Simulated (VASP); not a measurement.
Computed with PBE GGA, VASP's PBE PAW potentials (set 64) (plane waves; VASP 6.6.1).

The input files of a VASP run:

### INCAR
```
# general
SYSTEM =Cu3Au
PREC   =Accurate
ENCUT  =480
LREAL  =.FALSE.
LASPH  =.TRUE.

# electronic loop
EDIFF  =1E-7
NELM   =100
ALGO   =Normal
LMAXMIX=6

# smearing
ISMEAR =1
SIGMA  =0.1

# functional
GGA    =PE

# ions
ISIF   =2

# output
LWAVE  =.FALSE.
LCHARG =.FALSE.
```

**KPOINTS**
```
Automatic
0
G
8 8 8
```

File POSCAR:
```
Cu3Au
1
    3.7774966858    -0.0000000000     0.0000000000
    0.0000000000     3.7774966858    -0.0000000000
   -0.0000000000     0.0000000000     3.7774966858
Cu Au
3 1
Direct
  0.0000000000   0.5000000000   0.5000000000
  0.5000000000  -0.0132362790   0.5000000000
  0.5000000000   0.5000000000   0.0000000000
  0.0000000000   0.0000000000   0.0000000000
```

POTCAR, in this order: Cu Au (PBE.64 set). Program: vasp_std.

The resulting files:

File OSZICAR:
```
       N       E                     dE             d eps       ncg     rms          rms(c)
DAV:   1     0.349629094773E+03    0.34963E+03   -0.19660E+04  4004   0.255E+03
DAV:   2     0.169171251563E+02   -0.33271E+03   -0.32348E+03  3908   0.433E+02
DAV:   3    -0.161042285437E+02   -0.33021E+02   -0.31532E+02  4960   0.174E+02
DAV:   4    -0.171812048993E+02   -0.10770E+01   -0.10706E+01  5416   0.350E+01
DAV:   5    -0.171930844183E+02   -0.11880E-01   -0.11874E-01  5650   0.318E+00    0.152E+01
DAV:   6    -0.157566224661E+02    0.14365E+01   -0.27113E+01  4476   0.117E+02    0.748E+00
DAV:   7    -0.146028476212E+02    0.11538E+01   -0.70092E+00  4770   0.867E+01    0.471E+00
DAV:   8    -0.146018415315E+02    0.10061E-02   -0.47673E-01  5242   0.794E+00    0.322E+00
DAV:   9    -0.146113615570E+02   -0.95200E-02   -0.35327E-01  5986   0.144E+01    0.218E+00
DAV:  10    -0.145739864594E+02    0.37375E-01   -0.16564E-01  6198   0.116E+01    0.141E-01
DAV:  11    -0.145755810390E+02   -0.15946E-02   -0.18980E-02  5648   0.188E+00    0.350E-01
DAV:  12    -0.145751204461E+02    0.46059E-03   -0.15832E-03  5798   0.107E+00    0.647E-02
DAV:  13    -0.145751063366E+02    0.14109E-04   -0.34865E-04  5814   0.179E-01    0.103E-02
DAV:  14    -0.145751060047E+02    0.33194E-06   -0.12901E-05  4898   0.575E-02    0.432E-03
DAV:  15    -0.145751054633E+02    0.54135E-06   -0.40423E-07  3686   0.875E-03    0.438E-03
DAV:  16    -0.145751052308E+02    0.23255E-06   -0.38819E-07  3680   0.994E-03    0.966E-04
DAV:  17    -0.145751052056E+02    0.25200E-07   -0.21007E-07  2904   0.524E-03
   1 F= -.14575105E+02 E0= -.14574867E+02  d E =-.714339E-03
```

### OUTCAR
```
------------------------ aborting loop because EDIFF is reached ----------------------------------------
  FORCE on cell =-STRESS in cart. coord.  units (eV):
  Direction    XX          YY          ZZ          XY          YZ          ZX
  --------------------------------------------------------------------------------------
  Total        0.2595136      0.2649506      0.2595136      0.0000000      0.0000000     -0.0000000
  in kB        7.7136236      7.8752284      7.7136236      0.0000000      0.0000000     -0.0000000
  external PRESSURE =       7.7674918 kB  Pullay stress =       0.0000000 kB
  volume of cell :       53.90
      direct lattice vectors                 reciprocal lattice vectors
     3.777496686  0.000000000  0.000000000     0.264725580  0.000000000  0.000000000
     0.000000000  3.777496686  0.000000000     0.000000000  0.264725580  0.000000000
     0.000000000  0.000000000  3.777496686     0.000000000  0.000000000  0.264725580
 POSITION                                       TOTAL-FORCE (eV/Angst)
 -----------------------------------------------------------------------------------
      0.00000      1.88875      1.88875        -0.000000     -0.099715     -0.000000
      1.88875      3.72750      1.88875         0.000000      0.178339      0.000000
      1.88875      1.88875      0.00000         0.000000     -0.099715     -0.000000
      0.00000      0.00000      0.00000         0.000000      0.021091     -0.000000
 -----------------------------------------------------------------------------------
    total drift:                                0.000000      0.000826      0.000017
  FREE ENERGIE OF THE ION-ELECTRON SYSTEM (eV)
  ---------------------------------------------------
  free  energy   TOTEN  =       -14.5751052056 eV

  energy  without entropy=      -14.5743908664  energy(sigma->0) =      -14.57486709
```
(Selected blocks of OUTCAR.)

The compound is Cu3Au in the L1_2 structure. This cell was strained or had an atom moved on purpose.
